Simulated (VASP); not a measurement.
# BaGe: single point with PBEsol

The system is BaGe.

```
CELL_PARAMETERS angstrom
2.49433 -5.98034 0.00000
2.49433 5.98034 0.00000
0.00000 0.00000 4.23976
ATOMIC_POSITIONS crystal
Ba 0.86199 0.13801 0.25000
Ba 0.13801 0.86199 0.75000
Ge 0.56423 0.43577 0.25000
Ge 0.43577 0.56423 0.75000
```

* Program: VASP 6.6.1
* Task: single point
* Functional: PBEsol
* Potentials or basis: VASP PAW PBE potentials, release 64 (Ba_sv, Ge_d)
* Cutoff: 500 eV
* k mesh: 8 × 8 × 8
* Occupations: gaussian, width 0.05 eV
* Spin: no spin polarisation

The pressure is 0.4 GPa, the largest force is 0.057 eV/Å and the band gap on the k mesh is zero (bands 24 and 25 overlap by 0.28 eV).

Forces on the atoms (eV/Å):
```
Ba   0.000  0.057  0.000
Ba   0.000 -0.057  0.000
Ge   0.000 -0.002  0.000
Ge   0.000  0.002  0.000
```

Stress tensor (GPa, compression positive):
```
0.55 0.00 0.00
0.00 0.45 0.00
0.00 0.00 0.34
```

Levels at points of the mesh, in eV from the Fermi level:
```csv
k point,band 21,band 22,band 23,band 24,band 25,band 26,band 27,band 28
"(0.00, 0.00, 0.00)",-1.68,-1.55,-1.40,-0.60,1.23,1.36,1.68,2.31
"(0.50, 0.00, 0.00)",-2.71,-1.95,-1.43,-0.96,0.94,1.36,1.46,2.77
"(0.50, 0.50, 0.00)",-1.55,-1.55,-1.21,-0.57,-0.14,1.51,1.88,2.08
"(0.00, 0.00, 0.50)",-2.27,-2.27,-1.58,-1.58,0.22,0.22,2.93,2.93
"(0.50, 0.00, 0.50)",-2.20,-2.20,-0.92,-0.92,0.68,0.68,3.28,3.28
"(0.50, 0.50, 0.50)",-2.65,-2.65,-1.16,-1.16,0.83,0.83,1.86,1.86
```

Wall time 7.9 min on 1 thread of Oxide Virtual Turin-like Processor, with other jobs on the host, peak memory 0.46 GiB.

Caveat: the PAW data sets were made with another functional, which shifts forces and pressure a little; spin-orbit coupling is left out, which moves the levels of the heavy elements.
